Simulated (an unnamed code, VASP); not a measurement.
## Cross-check of TiSe2 between VASP and the unnamed code

One calculation is typed for both programs; each brings its own data sets. How far apart do they land? The cell is taken from a series of runs on this material, whose earlier steps may have relaxed, scaled, displaced or heated it; both programs get it as it stands.

Program: the unnamed code. Level of theory: plane waves, with VASP 6.6.1 beside it; PBE. Results are calculated unless marked as measured.

## (1) The structure

The cell holds 3 atoms: 1 Ti and 2 Se. Cell: a = 3.389 Å, b = 3.389 Å, c = 30.460 Å, α = 90.0°, β = 90.0°, γ = 120.0°. Vacuum lies along c.

## (2) the unnamed code: zone-centre phonons, PBE, pair 1

The unnamed code runs on its PAW soft_1 files.

Second derivatives magnify differences that forces hide, and they need a tight electronic threshold.

Contents of input.yaml:

```yaml
crystal:
  lattice:
    - [3.3887605963, 0.0, 0.0]
    - [-1.6943802982, 2.9347527637, 0.0]
    - [0.0, 0.0, 30.46]
  atoms:
    - { symbol: Ti, position: [0.3333333333, 0.6666666667, 0.3282994091] }
    - { symbol: Se, position: [0.6666666667, 0.3333333333, 0.3823110664] }
    - { symbol: Se, position: [0.6666666667, 0.3333333333, 0.2742877518] }
  periodic: [true, true, false]
kpoints:
  mp_grid: { grid: [9, 9, 1] }
hamiltonian:
  xc: pbe
  pseudopotentials: { kind: paw, paw: { folder: soft_1 } }
scf:
  occupations: { method: fixed }
output:
  eigenvalues: true
phonons:
  method: dfpt
```

The run is started by

```console
> dft run input.yaml --threads 4 --pin off --max-ram 16384MiB --backend cpu --events-out ev --progress --plain --runs-dir out
```

Numbers of over 12 decimals in the logs are rounded to 6 here.

The log of the run:

```text
Warning: crystal.symmetry: narrowed to the stabiliser of the run's FFT grids — unitary ops 12 → 6. A phonons.method: dfpt run fills in the rows of the dynamical matrix that it does not solve by its symmetry operations, which is exact only for operations that map its FFT grids onto themselves: filled in by any other, the frequencies could depend on the order in which like atoms are typed, or, by more than the grids' own error, on where the crystal sits among the grids' points. Excluded: 6 operations. The run can therefore solve more perturbations, solve them on more k-points, or both, and cost more. [rest of the remark cut]
Engine: dft, aarch64-unknown-linux-gnu
Pseudopotentials: kind: paw
Pseudopotential: Ti, paw, valence charge 12, recommended cutoff 420 eV (normal), soft_1/Ti.paw
Pseudopotential: Se, paw, valence charge 16, recommended cutoff 420 eV (normal), soft_1/Se.paw
Functional definition: PBE
  parameter kappa = 0.804
  parameter beta = 0.066725
  exchange = pbe_x(kappa = kappa, mu = beta*pi^2/3)
  correlation = pbe_c(beta = beta)
Crystal: 3 atoms, lattice volume = 302.930 Å³
Basis set: ecut = 420 eV, 5957 PW (Γ), exchange–correlation on 48×48×432 points (8 copies of the dense FFT grid, shifted against one another)
Bands: 27, of which v1, the nominal top of the filled ones, is band 22 counted from 1 (21 counted from 0)
Symmetry: 12 space group operations
k-points: 25 of 81 (irreducible under 2 space group operations, time reversal used)
Non-local potential: Ti, projectors of the file, l = 0: 3, l = 1: 2, l = 2: 3, l = 3: 1
Non-local potential: Se, projectors of the file, l = 0: 2, l = 1: 2, l = 2: 3, l = 3: 1
PAW form: soft (Blöchl's): semilocal exchange-correlation on the pseudo side does not see the compensation charge
PAW one-centre angular grid: Ti, 590 points (default); XC on 64 Gauss nodes
PAW one-centre angular grid: Se, 590 points (default); XC on 64 Gauss nodes
Initial density: superposition of atomic densities (neutral atoms: chi_scale 0, normalization atom)
Initial wavefunctions: pseudopotential atomic-orbital guess
Functional: x = pbe(κ = 0.804, μ = 0.219515), c = pbe(β = 0.066725)
SCF iter   1: F=—  HF=-13441.245772 eV  |F-HF|=—  |Δ(HF+E_count)|=         —  Δρ=2.10e-2  dr2=1.70e0  ethr=3.10e-3  ⟨swp⟩=6.5  Hψ=3011  notcnv=0  defer=53
preconditioner: auto → Resta (q_TF=auto, 1.978 Å⁻¹)  ε∞=2.3  [insulator: Δε(μ)=0.433 eV  Ē_g=7.551 eV  n_scr=18 (ndim 8)  ℏωp=8.5 eV  f_vac=0.762  ε∞_Penn≈2.3  vacuum switching on, ρ_ref=4.1e-3 e/Å³]
SCF iter   2: F=—  HF=-13440.911273 eV  |F-HF|=—  |Δ(HF+E_count)|=   3.34e-1  Δρ=1.33e-2  dr2=1.11e0  ethr=3.10e-3  ⟨swp⟩=3.4  Hψ=1446  notcnv=0  defer=48
SCF iter   3: F=—  HF=-13440.950353 eV  |F-HF|=—  |Δ(HF+E_count)|=   3.91e-2  Δρ=1.48e-2  dr2=1.39e0  ethr=2.53e-3  ⟨swp⟩=3.7  Hψ=1044  notcnv=0  defer=68
SCF iter   4: F=—  HF=-13440.788268 eV  |F-HF|=—  |Δ(HF+E_count)|=   1.62e-1  Δρ=3.14e-3  dr2=2.78e-2  ethr=2.53e-3  ⟨swp⟩=2.8  Hψ=994  notcnv=0  defer=50
SCF iter   5: F=—  HF=-13440.794333 eV  |F-HF|=—  |Δ(HF+E_count)|=   6.07e-3  Δρ=2.57e-3  dr2=3.06e-2  ethr=6.31e-5  ⟨swp⟩=3.2  Hψ=1363  notcnv=0  defer=75
SCF iter   6: F=—  HF=-13440.790790 eV  |F-HF|=—  |Δ(HF+E_count)|=   3.54e-3  Δρ=2.41e-4  dr2=9.55e-5  ethr=6.31e-5  ⟨swp⟩=3.0  Hψ=916  notcnv=0  defer=74
SCF iter   7: F=—  HF=-13440.790783 eV  |F-HF|=—  |Δ(HF+E_count)|=   6.54e-6  Δρ=5.93e-5  dr2=1.94e-5  ethr=2.17e-7  ⟨swp⟩=4.5  Hψ=1633  notcnv=0  defer=74
SCF iter   8: F=—  HF=-13440.790781 eV  |F-HF|=—  |Δ(HF+E_count)|=   2.40e-6  Δρ=5.20e-5  dr2=1.27e-5  ethr=4.41e-8  ⟨swp⟩=3.5  Hψ=1406  notcnv=0  defer=73
SCF iter   9: F=—  HF=-13440.790780 eV  |F-HF|=—  |Δ(HF+E_count)|=   1.17e-6  Δρ=2.40e-5  dr2=2.64e-6  ethr=2.88e-8  ⟨swp⟩=2.0  Hψ=749  notcnv=0  defer=72
SCF iter  10: F=—  HF=-13440.790770 eV  |F-HF|=—  |Δ(HF+E_count)|=   9.77e-6  Δρ=7.20e-6  dr2=2.48e-7  ethr=5.99e-9  ⟨swp⟩=2.0  Hψ=853  notcnv=0  defer=72
SCF iter  11: F=—  HF=-13440.790770 eV  |F-HF|=—  |Δ(HF+E_count)|=   2.85e-8  Δρ=5.46e-7  dr2=1.28e-9  ethr=5.65e-10  ⟨swp⟩=2.8  Hψ=919  notcnv=0  defer=71
SCF iter  12: F=-13440.790770 eV  HF=-13440.790770 eV  |F-HF|=3.64e-11  |Δ(HF+E_count)|=  9.46e-11  Δρ=1.07e-7  dr2=8.72e-11  ethr=1.00e-12  ⟨swp⟩=20.7  Hψ=6622  notcnv=0
SCF 1 converged in 12 iterations: F = -13440.790770 eV  dr2 = 8.72e-11
  greatest PAW one-centre occupation: 1.000 electrons in one spin orbital (limit 2), on the Se atom at site 2 (counted from 0), in its partial waves of l = 2
DFPT response loops at Γ: preconditioner auto → none (the input reference at scf.mixing.eps_inf says where Resta's filter doesn't serve); β = 0.50; Broyden in place of MSR1
SCF converged after 12 iterations
Free energy (F): -13440.790770 eV
Harris-Foulkes:  -13440.790770 eV  (|F-HF|=3.64e-11)
Internal energy: -13440.790770 eV  (E = F + TS)
E sigma→0 (E₀):  -13440.790770 eV
Fermi energy:    -5.844446 eV
--- Per-component energies (eV) ---
  E_band       = -1576.571044
  E_kinetic    = 503.172776
  E_local      = -110155.001560  (includes V_loc(G=0)·N_el)
  E_nonlocal   = -648.697558
  E_hartree    = 54800.116640
  E_xc         = -287.563728
  E_vxc        = -327.767857  (∫ρ·V_xc dr)
  E_paw        = -5301.463226  (= ΣΔE_a)
  E_vpaw       = -548.509968  (= ΣTr[D̂ρ^β])
  E_aug_tail   = -0.000800  (compensation charges beyond the density's cutoff)
  E_ewald      = 47648.646686
  E_smearing   = -0.000000  (= −TS)
  E_closure    = 0.000000  (closes the sum)
  Σ components = -13440.790770   (vs F -13440.790770, Δ=0.00e0)
--- Band table (eV; the first three rows and the last of 25) ---
  k-point 0: bands = [... 18 lower, -6.7077, -6.7077, -5.8444, -5.8444, -4.6783, -2.6754, -2.6754, -2.5137, ... 1 higher]
  k-point 1: bands = [... 18 lower, -7.0952, -6.6283, -6.0818, -6.0553, -4.7538, -3.0000, -2.9708, -2.7143, ... 1 higher]
  k-point 2: bands = [... 18 lower, -7.7380, -6.5736, -6.5044, -6.4346, -5.0908, -3.3215, -3.1102, -3.0345, ... 1 higher]
  k-point 24: bands = [... 18 lower, -8.7753, -7.8042, -7.5099, -6.5017, -5.1386, -3.4110, -3.2556, -2.8600, ... 1 higher]
--- Phonons (Γ-DFPT): 6 representative perturbations + reference, on 25 of 81 k-points (Σ response iterations 30) ---
  ASR residual: 1.708e-4 → 0.000e0 eV/Å²; symmetrization residual: 1.894e-5 eV/Å²
  The last average, over the group as it would stand without the narrowing to the FFT grids, took up to 2.589e-6 eV/Å² of the zone centre's force constants
  ASR residual per site (eV/Å²): 1.71e-4 1.08e-4 1.08e-4
  Γ frequencies (cm⁻¹): 0.00 0.00 0.00 75.56 75.56 210.20 210.20 215.56 318.75
  non-analytic LO–TO correction: not included (Born effective charges unavailable; polar crystals: no LO–TO splitting at Γ)
```

Wall time 47 s (4 threads of Arm Neoverse V1, shared host); peak memory 1.2 GiB.

(Part 1 of 3 ends here.)

[Lines on the potential files, build, host, timing and source positions are cut from VASP's logs without a mark.]

[Logs are printed without paths, hosts, clocks, repeated set-up lines and the standing remarks that a program may print on its own settings, such as how far it seeks lower states.]

[Hosts, paths, dates, database ids (printed as entryN), source tags and the programs' standing remarks are cut or masked in the printed files.]

[VASP runs that did not converge can be left out without a line of their own.]
